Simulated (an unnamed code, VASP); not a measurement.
One calculation of SiSeS, two programs

```
Si S Se
1.0
     3.33467    0.00000    0.00000
    -1.66733    2.88791    0.00000
     0.00000    0.00000   29.57198
Si S Se
1 1 1
Direct
  0.33333 0.66667 0.30611
  0.66667 0.33333 0.35441
  0.66667 0.33333 0.25250
```

The cell was built by a generator and needn't be a form met in nature.

Alike in both runs: task single point; functional PBE; k mesh 6 × 6 × 1; occupations fermi-dirac, width 0.02 eV; no spin polarisation.

|  | VASP | unnamed code |
| --- | --- | --- |
| version | VASP 6.6.1 | unnamed code |
| potentials or method | VASP PAW PBE potentials, release 64 (Si, S, Se) | plane waves, PAW |
| plane-wave cutoff (eV) | 520 | 420 |
| valence electrons in the cell | 16 | 26 |

|  | VASP | unnamed code | unnamed code less VASP |
| --- | --- | --- | --- |
| rms of the force components (eV/Å) | 0.263 | 0.251 | -0.0123 |

Atom by atom the forces differ by 0.018 eV/Å (rms over components). The functional is the same, so the differences come from potentials, cutoffs and numerics. The two sets of potentials don't hold the same shells in valence. The unnamed code warned: «xc_potential_rough_in_thin_density».

Caveats: the k mesh is coarse (spacing up to 0.36 Å⁻¹), so the values aren't converged.

Cost of the runs:

|  | VASP | unnamed code |
| --- | --- | --- |
| wall time | not given | 3.8 s |
| run on | 1 core | 4 threads |
| processor | Intel Xeon Platinum 8375C (Ice Lake) | Arm Neoverse N1 |
| launch command | `mpirun -np 1 vasp_std > vasp.out` | `dft run input.yaml --threads 4 --pin off --max-ram 4608MiB --backend cpu --events-out ev --progress --plain --runs-dir out` |

Each time is that of a single run on a shared host, so it is rough. A time includes anything else that the run computed. The unnamed code was a development build. These times show the scale of the cost.
